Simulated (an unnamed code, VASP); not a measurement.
# Cross-check of TiO2 between VASP and the unnamed code, part 2 of 2

Wanted: the spread between two codes on one cell, functional and k mesh. Of the first pair: The structure shown is the start of the unnamed-code relaxation below; VASP solves that cell, so the two are compared at the walk's first step.

VASP 6.6.1 and the unnamed code.

So far: Starting point; the unnamed code: relaxation, PBE; VASP: single point, PBE, start cell, pair 1.

## Step 3: VASP: single point, PBE, start cell, pair 1 (continued)

Level of this step: PBE, no spin polarisation; plane waves and PAW (Ti_sv, O) (VASP).

Numbers of over 12 decimals in the logs are rounded to 6 here.

From OUTCAR (step 3):

```text
ion  position               nearest neighbor table
   1  0.334  0.668  0.348-   2 2.00   3 2.00   2 2.06   2 2.06   3 2.06   3 2.06
   2  0.666  0.332  0.387-   1 2.00   1 2.06   1 2.06
   3  0.666  0.332  0.309-   1 2.00   1 2.06   1 2.06

  LATTYP: Found a base centered orthorhombic cell.
 ALAT       =     3.0257328797
 B/A-ratio  =     1.6495721977
 C/A-ratio  =     9.4853052603

 Subroutine GETGRP returns: Found  4 space group operations
 (whereof  2 operations were pure point group operations)

The static configuration has the point symmetry C_1h.
 The point group associated with its full space group is C_2v.

 Found     43 irreducible k-points:

   k-points           NKPTS =     43   k-points in BZ     NKDIM =     43   number of bands    NBANDS=     18

   dimension x,y,z NGX =    24 NGY =   24 NGZ =  216
   dimension x,y,z NGXF=    48 NGYF=   48 NGZF=  432

   ENCUT  =  520.0 eV  38.22 Ry    6.18 a.u.   5.63  5.43 53.36*2*pi/ulx,y,z

   NELECT =      24.0000    total number of electrons

 k-points in reciprocal lattice and weights: Automatic mesh
   0.00000000  0.00000000  0.00000000       0.007
   0.08333333 -0.00000000  0.00000000       0.028
   0.16666667 -0.00000000  0.00000000       0.028
   0.25000000 -0.00000000  0.00000000       0.028
   0.33333333 -0.00000000  0.00000000       0.028
   0.41666667 -0.00000000  0.00000000       0.028
   0.50000000 -0.00000000  0.00000000       0.014
   0.00000000  0.08333333  0.00000000       0.014
   0.08333333  0.08333333  0.00000000       0.028
[...]
0.16666667  0.41666667  0.00000000       0.014
   0.00000000  0.50000000  0.00000000       0.007

 dipolmoment           0.000000      0.000000      0.000003 electrons x Angstroem

 average (electrostatic) potential at core
       1 -87.5870       2 -80.5958       3 -80.5958

 E-fermi :  -5.9245

 k-point     1 :       0.0000    0.0000    0.0000
  band No.  band energies     occupation
    ...
      8      -9.6597      2.00000
      9      -9.2939      2.00000
     10      -8.1655      2.00000
     11      -8.1308      2.00000
     12      -6.6254      2.00000
     13      -3.5479      0.00000
     14      -2.8110      0.00000
     15      -2.6329      0.00000
     16      -2.4866      0.00000
     17      -2.3849      0.00000
    ...

 k-point     2 :       0.0833   -0.0000    0.0000
  band No.  band energies     occupation
    ...
      8      -9.7502      2.00000
      9      -9.2627      2.00000
     10      -8.3093      2.00000
     11      -8.2137      2.00000
     12      -6.5615      2.00000
     13      -3.7611      0.00000
     14      -2.8226      0.00000
     15      -2.6000      0.00000
     16      -2.4153      0.00000
     17      -2.3906      0.00000
    ...

 k-point     3 :       0.1667   -0.0000    0.0000
  band No.  band energies     occupation
    ...
      8      -9.9689      2.00000
      9      -9.0870      2.00000
     10      -8.6350      2.00000
     11      -8.4358      2.00000
     12      -6.4777      2.00000
     13      -4.2453      0.00000
     14      -2.8226      0.00000
     15      -2.6340      0.00000
     16      -2.3686      0.00000
     17      -2.1657      0.00000
    ...

  Total       -3.2725938     -1.4906821      0.0016115     -0.0000000      0.0000000      0.0000000
  in kB      -24.1945912    -11.0207520      0.0119140     -0.0000000      0.0000000      0.0000000
  external PRESSURE =     -11.7344764 kB  Pullay stress =       0.0000000 kB

  energy-cutoff  :      520.00
  volume of cell :      216.71
      direct lattice vectors                 reciprocal lattice vectors
     3.025732880  0.000000000  0.000000000     0.330498441  0.200354032  0.000000000
    -1.512866440  2.495582418  0.000000000     0.000000000  0.400708064  0.000000000
     0.000000000  0.000000000 28.700000000     0.000000000  0.000000000  0.034843206

 POSITION                                       TOTAL-FORCE (eV/Angst)
 -----------------------------------------------------------------------------------
      0.00000      1.66809     10.00000         0.000000      0.013881      0.000000
      1.51287      0.82967     11.11995        -0.000000     -0.006941      0.023405
      1.51287      0.82967      8.88005        -0.000000     -0.006941     -0.023405
 -----------------------------------------------------------------------------------
    total drift:                                0.000001     -0.000278      0.000075

  FREE ENERGIE OF THE ION-ELECTRON SYSTEM (eV)
  ---------------------------------------------------
  free  energy   TOTEN  =       -25.0627163922 eV

  energy  without entropy=      -25.0627163922  energy(sigma->0) =      -25.06271639

 vacuum level on the upper side and lower side of the slab         1.924         1.923

 total charge
# of ion       s       p       d       tot
------------------------------------------
    1        2.199   6.229   1.785  10.213
    2        1.581   3.390   0.000   4.971
    3        1.581   3.390   0.000   4.971
--------------------------------------------------
tot          5.362  13.008   1.785  20.155

[... 3 further parts left out ...]
```

This run has no spin polarisation, so a moment on Ti, if there is one, isn't seen.

## Step 4: Comparison

Known differences besides the potentials themselves: the unnamed code cuts the interaction across the vacuum, VASP repeats the sheet with a dipole correction (LDIPOL); the cutoff is 420 eV in the unnamed code and 520 eV in VASP. Total energies have different zeros and are not compared.

The largest component of a force difference here is 63 meV/Å. Where the cell holds vacuum, a pressure given here is an average over it and none of the material.

## Step 5: unnamed code: relaxation, PBE

This run makes the geometry at which the two programs are then compared.

The structure compared here is the end of the unnamed-code relaxation.

This is the run of step 2 again, met here at its other cell.

## Step 6: VASP: single point, PBE, relaxed atoms in a fixed cell, pair 2

The same cell, functional, mesh and smearing now go to VASP, with its own data sets.

Contents of INCAR:

```
SYSTEM = TiO2
PREC = Accurate
ENCUT = 520
EDIFF = 1E-06
NELM = 120
ISMEAR = 0
SIGMA = 0.02
LREAL = .FALSE.
ALGO = Normal
GGA = PE
NBANDS = 18
LASPH = .TRUE.
LORBIT = 11
LWAVE = .FALSE.
LCHARG = .FALSE.
ISIF = 2
LDIPOL = .TRUE.
IDIPOL = 3
DIPOL = 0.5 0.5 0.348
LVHAR = .TRUE.
GGA_COMPAT = .FALSE.
EFERMI = MIDGAP
NELMDL = -8
```

Contents of POSCAR:

```
TiO2
1.0
    3.0257328797      0.0000000000      0.0000000000
   -1.5128664398      2.4955824180      0.0000000000
    0.0000000000      0.0000000000     28.7000000000
Ti O
1 2
Direct
    0.3346948520      0.6693897041      0.3484320557
    0.6659859073      0.3319718146      0.3874121301
    0.6659859073      0.3319718146      0.3094519813
```

Contents of KPOINTS:

```
Automatic mesh
0
Gamma
12 12 1
0 0 0
```

PAW data sets: Ti_sv and O (PBE family, release 64).

Command:

```bash
$ mpirun -np 1 vasp_std
```

The log of the run:

```text
[... set-up lines as in an earlier step ...]
 entering main loop
       N       E                     dE             d eps       ncg     rms          rms(c)
DAV:   1     0.221249125218E+03    0.22125E+03   -0.11674E+04  1900   0.106E+03
DAV:   2     0.214023452742E+01   -0.21911E+03   -0.21272E+03  2162   0.289E+02
DAV:   3    -0.322544130410E+02   -0.34395E+02   -0.34253E+02  2358   0.118E+02
DAV:   4    -0.336009754178E+02   -0.13466E+01   -0.13443E+01  2244   0.224E+01
[...]
DAV:  26    -0.250625879191E+02   -0.46341E-05   -0.34118E-07  1220   0.303E-03    0.486E-04
DAV:  27    -0.250625893510E+02   -0.14320E-05   -0.59441E-08  1024   0.204E-03    0.281E-04
DAV:  28    -0.250625899068E+02   -0.55580E-06   -0.29466E-08  1000   0.147E-03
   1 F= -.25062590E+02 E0= -.25062590E+02  d E =0.000000E+00
```

Parts of OUTCAR (step 6):

```text
  Total       -3.2476515     -1.4701441      0.0905067     -0.0000000      0.0000000      0.0000000
  in kB      -24.0101902    -10.8689126      0.6691244     -0.0000000      0.0000000      0.0000000
  external PRESSURE =     -11.4033261 kB  Pullay stress =       0.0000000 kB

 POSITION                                       TOTAL-FORCE (eV/Angst)
 -----------------------------------------------------------------------------------
     -0.00000      1.67052     10.00000        -0.000000     -0.025557      0.000000
      1.51287      0.82846     11.11873         0.000000      0.012779      0.063093
      1.51287      0.82846      8.88127         0.000000      0.012779     -0.063093
 -----------------------------------------------------------------------------------
    total drift:                                0.000000     -0.000400      0.000071

  FREE ENERGIE OF THE ION-ELECTRON SYSTEM (eV)
  ---------------------------------------------------
  free  energy   TOTEN  =       -25.0625899068 eV

  energy  without entropy=      -25.0625899068  energy(sigma->0) =      -25.06258991

[... 2 parts as in an earlier step ...]

[... 1 further part left out ...]
[key lines of the parts left out:]
E-fermi :  -5.9211
```

The run ends at a pressure of -1.14 GPa, with forces up to 0.064 eV/Å.

## Step 7: Comparison

Compared:

```
              quantity  unnamed  VASP  difference
gap on the k mesh (eV)   1.020  0.999      +0.021
```

Forces (eV/Å; atoms numbered as in POSCAR):

```
atom      unnamed x, y, z          VASP x, y, z
 Ti1  0.000, 0.000, 0.000  0.000, -0.026, 0.000
  O2  0.000, 0.000, 0.000   0.000, 0.013, 0.063
  O3  0.000, 0.000, 0.000  0.000, 0.013, -0.063
```

The forces differ by 32 meV/Å r.m.s., where the r.m.s. force is 0.000 eV/Å in the unnamed code and 0.032 eV/Å in VASP: the atoms lie near their places of rest in the unnamed code, so a percentage would say little (all taken over all components). A gap on the mesh is an upper bound, since the band edges may lie between its points. Where the cell holds vacuum, a pressure given here is an average over it and none of the material.

## Step 8: Summary of results

| Item | Value |
| --- | --- |
| r.m.s. force difference (single point, PBE, start cell, pair 1) | 31 meV/Å |
| r.m.s. force difference (single point, PBE, relaxed atoms in a fixed cell, pair 2) | 32 meV/Å |

**Reading.** The r.m.s. force difference is 32 meV/Å (single point, PBE, relaxed atoms in a fixed cell, pair 2), beyond the 12 meV/Å picked in this series as the mark of a large difference. What causes the difference of the single point, PBE, start cell, pair 1 pair stays open here. What causes the difference of the single point, PBE, relaxed atoms in a fixed cell, pair 2 pair stays open here. How closely two codes agree says nothing of how well the functional describes the real material.

[Lines on the potential files, build, host, timing and source positions are cut from VASP's logs without a mark.]

[Logs are printed without paths, hosts, clocks, repeated set-up lines and the standing remarks that a program may print on its own settings, such as how far it seeks lower states.]

[Hosts, paths, dates, database ids (printed as entryN), source tags and the programs' standing remarks are cut or masked in the printed files.]

[VASP runs that did not converge can be left out without a line of their own.]
